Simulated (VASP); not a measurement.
Level of theory: PBE GGA with D3 dispersion (Becke-Johnson damping), VASP's PBE PAW potentials (set 64) (plane waves; VASP).

VASP input:

**KPOINTS**
```
Automatic mesh
0
G
18 18 1
0 0 0
```

### POSCAR
```
TiS2 monolayer
3.3652950
  0.9999999222   0.0000000000   0.0000000000
 -0.4999999611   0.8660254251   0.0000000000
  0.0000000000   0.0000000000   5.7510980211
S Ti
2 1
direct
  0.6666670000   0.3333330000   0.4257973825
  0.3333330000   0.6666670000   0.5742026175
  0.0000000000   0.0000000000   0.5000000000
```

### INCAR
```
SYSTEM  =  TiS2 monolayer
PREC  =  Accurate; ENCUT  =  400; LREAL  =  F
LASPH  =  T; ISYM  =  0
EDIFF  =  1E-6; NELM  =  100; ALGO  =  Normal
LMAXMIX  =  4
ISMEAR  =  1; SIGMA  =  0.1
GGA  =  PE; IVDW  =  12
ISIF  =  2
LWAVE  =  F; LCHARG  =  F; LORBIT  =  11
LVHAR  =  T
DIPOL  =  0.5 0.5 0.5
LDIPOL  =  T; IDIPOL  =  3
```

**KPOINTS_OPT**
```
k-points along high-symmetry lines
15
Line-mode
Reciprocal
  0.000000   0.000000   0.000000 ! GAMMA
  0.500000   0.000000   0.000000 ! M

  0.500000   0.000000   0.000000 ! M
  0.333333   0.333333   0.000000 ! K

  0.333333   0.333333   0.000000 ! K
  0.000000   0.000000   0.000000 ! GAMMA
```

POTCAR, in this order: S Ti_sv (PBE.64 set). Program: vasp_std.

What VASP printed:

### OSZICAR
```
       N       E                     dE             d eps       ncg     rms          rms(c)
DAV:   1     0.161132473232E+03    0.16113E+03   -0.10469E+04  6536   0.101E+03
DAV:   2    -0.120062454651E+01   -0.16233E+03   -0.16046E+03  7056   0.274E+02
DAV:   3    -0.226884365772E+02   -0.21488E+02   -0.21145E+02  9128   0.908E+01
DAV:   4    -0.236367150450E+02   -0.94828E+00   -0.94794E+00  7384   0.180E+01
DAV:   5    -0.236975404721E+02   -0.60825E-01   -0.60824E-01  8272   0.363E+00    0.150E+01
DAV:   6    -0.209449263353E+02    0.27526E+01   -0.39666E+01  7168   0.523E+01    0.111E+01
DAV:   7    -0.202840765277E+02    0.66085E+00   -0.20793E+01  7408   0.337E+01    0.595E+00
DAV:   8    -0.200678971992E+02    0.21618E+00   -0.56392E+00  6560   0.188E+01    0.344E+00
DAV:   9    -0.199436182167E+02    0.12428E+00   -0.74148E-01  6672   0.693E+00    0.888E-01
DAV:  10    -0.199395033951E+02    0.41148E-02   -0.35734E-02  7064   0.144E+00    0.502E-01
DAV:  11    -0.199436619695E+02   -0.41586E-02   -0.26609E-02  7344   0.110E+00    0.581E-01
DAV:  12    -0.199373138389E+02    0.63481E-02   -0.44931E-02  7704   0.149E+00    0.741E-02
DAV:  13    -0.199376197687E+02   -0.30593E-03   -0.20506E-03  6120   0.362E-01    0.127E-01
DAV:  14    -0.199374304578E+02    0.18931E-03   -0.22725E-03  7712   0.306E-01    0.197E-02
DAV:  15    -0.199376562496E+02   -0.22579E-03   -0.21572E-04  6976   0.953E-02    0.503E-02
DAV:  16    -0.199378027435E+02   -0.14649E-03   -0.90706E-05  6448   0.654E-02    0.179E-02
DAV:  17    -0.199378509518E+02   -0.48208E-04   -0.75702E-06  6480   0.147E-02    0.625E-03
DAV:  18    -0.199378830599E+02   -0.32108E-04   -0.40750E-06  5560   0.127E-02    0.262E-03
DAV:  19    -0.199379091892E+02   -0.26129E-04   -0.39383E-06  5296   0.668E-03    0.255E-03
DAV:  20    -0.199379208555E+02   -0.11666E-04   -0.37024E-07  4136   0.279E-03    0.296E-03
DAV:  21    -0.199379399886E+02   -0.19133E-04   -0.13440E-06  4728   0.620E-03    0.133E-03
DAV:  22    -0.199379476728E+02   -0.76842E-05   -0.34591E-07  4080   0.352E-03    0.828E-04
DAV:  23    -0.199379531213E+02   -0.54486E-05   -0.35990E-07  4352   0.297E-03    0.117E-03
DAV:  24    -0.199379549933E+02   -0.18719E-05   -0.97305E-08  3680   0.185E-03    0.347E-04
DAV:  25    -0.199379555845E+02   -0.59119E-06   -0.25834E-08  3040   0.832E-04
   1 F= -.20773030E+02 E0= -.20773154E+02  d E =0.369983E-03
       N       E                     dE             ncg
```

### OUTCAR
```
------------------------ aborting loop because EDIFF is reached ----------------------------------------
 Edisp (eV)   -0.83507
  FORCE on cell =-STRESS in cart. coord.  units (eV):
  Direction    XX          YY          ZZ          XY          YZ          ZX
  --------------------------------------------------------------------------------------
  Total      -0.00478    -0.00480    -0.20217    -0.00001    -0.00002     0.00003
  in kB      -0.04033    -0.04049    -1.70634    -0.00010    -0.00017     0.00029
  external pressure =       -0.60 kB  Pullay stress =        0.00 kB
  volume of cell :      189.82
      direct lattice vectors                 reciprocal lattice vectors
     3.365294738  0.000000000  0.000000000     0.297150793  0.171560073  0.000000000
    -1.682647369  2.914431033  0.000000000     0.000000000  0.343120145  0.000000000
     0.000000000  0.000000000 19.354141415     0.000000000  0.000000000  0.051668528
  FREE ENERGIE OF THE ION-ELECTRON SYSTEM (eV)
  ---------------------------------------------------
  free  energy   TOTEN  =       -20.7730303426 eV

  energy  without entropy=      -20.7734003252  energy(sigma->0) =      -20.77315367

 total charge

# of ion       s       p       d       tot
------------------------------------------
    1        1.356   2.379   0.000   3.735
    2        1.356   2.379   0.000   3.735
    3        2.190   6.200   1.808  10.199
--------------------------------------------------
tot          4.903  10.957   1.808  17.669
```
(Selected blocks of OUTCAR.)

File OUTCAR:
```
 val. band max:       -2.4869639665   @ k =  -0.0556   0.0556   0.0000

 cond. band min:      -2.3468237066   @ k =   0.5000   0.5000   0.0000


 Fermi energy:        -2.3624878841

 k-point     1 :       0.0000    0.0000    0.0000
  band No.  band energies     occupation
      1     -59.9860      2.00000
      2     -36.2260      2.00000
      3     -36.1675      2.00000
      4     -36.1675      2.00000
      5     -15.9798      2.00000
      6     -14.7853      2.00000
      7      -7.0592      2.00000
      8      -5.0430      2.00000
      9      -5.0430      2.00000
     10      -3.8777      2.00000
     11      -2.2383     -0.07083
     12      -2.2383     -0.07083
     13      -1.8623     -0.00000
     14      -1.8623     -0.00000
     15      -1.3138     -0.00000
     16       1.3244      0.00000

 k-point     2 :       0.0556    0.0000    0.0000
  band No.  band energies     occupation
      1     -59.9855      2.00000
      2     -36.2251      2.00000
      3     -36.1720      2.00000
      4     -36.1685      2.00000
      5     -15.9420      2.00000
      6     -14.7719      2.00000
      7      -7.0159      2.00000
      8      -5.1872      2.00000
      9      -5.0300      2.00000
     10      -3.7587      2.00000
     11      -2.6443      2.00050
     12      -2.4870      2.07080
     13      -1.7240     -0.00000
     14      -1.6209     -0.00000
     15      -1.2229     -0.00000
     16       1.1755      0.00000

 k-point     3 :       0.0000    0.0556    0.0000
  band No.  band energies     occupation
      1     -59.9855      2.00000
      2     -36.2251      2.00000
      3     -36.1720      2.00000
      4     -36.1685      2.00000
      5     -15.9420      2.00000
      6     -14.7719      2.00000
      7      -7.0159      2.00000
      8      -5.1872      2.00000
      9      -5.0300      2.00000
     10      -3.7587      2.00000
     11      -2.6443      2.00050
     12      -2.4870      2.07080
     13      -1.7240     -0.00000
...
```

The cell holds a wide vacuum, so values per volume refer to the whole cell.

The cell is a sheet with vacuum, built from a generated structure.
